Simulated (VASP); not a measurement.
Computed with PBE GGA, VASP's PBE PAW potentials (set 64) (plane waves; VASP).

A VASP calculation is set up with these files.

POSCAR:
```
Li2O
1
    0.0000000000     2.3811744013     2.3118198071
    2.3118198071     0.0000000000     2.3118198071
    2.3118198071     2.3811744013     0.0000000000
Li O
2 1
Direct
  0.2500000000   0.2500000000   0.2500000000
  0.7500000000   0.7500000000   0.7500000000
  0.0000000000   0.0000000000   1.0000000000
```

File KPOINTS:
```
Automatic mesh
0
G
  10 10 10
```

INCAR:
```
SYSTEM = Li2O
PREC = Accurate
ENCUT = 600
EDIFF = 1E-7
NELM = 100
ALGO = Normal
LREAL = .FALSE.
LASPH = .TRUE.
ISMEAR = 0
SIGMA = 0.05
GGA = PE
LWAVE = .FALSE.
LCHARG = .FALSE.
ISIF = 2
```

POTCAR, in this order: Li_sv O (PBE.64 set). Program: vasp_std.

Question: What will the output report for the number of irreducible k-points (NKPTS), number of bands (NBANDS), largest plane-wave count, number of space-group operations, FFT grid (NGX, NGY, NGZ)?

Answer: 
| Property | Value |
|---|---|
| number of irreducible k-points (NKPTS) | 102 |
| number of bands (NBANDS) | 10 |
| largest plane-wave count | 885 |
| number of space-group operations | 16 |
| FFT grid (NGX, NGY, NGZ) | 28 × 28 × 28 |

The compound is Li2O in the antifluorite structure. This cell was strained or had an atom moved on purpose.
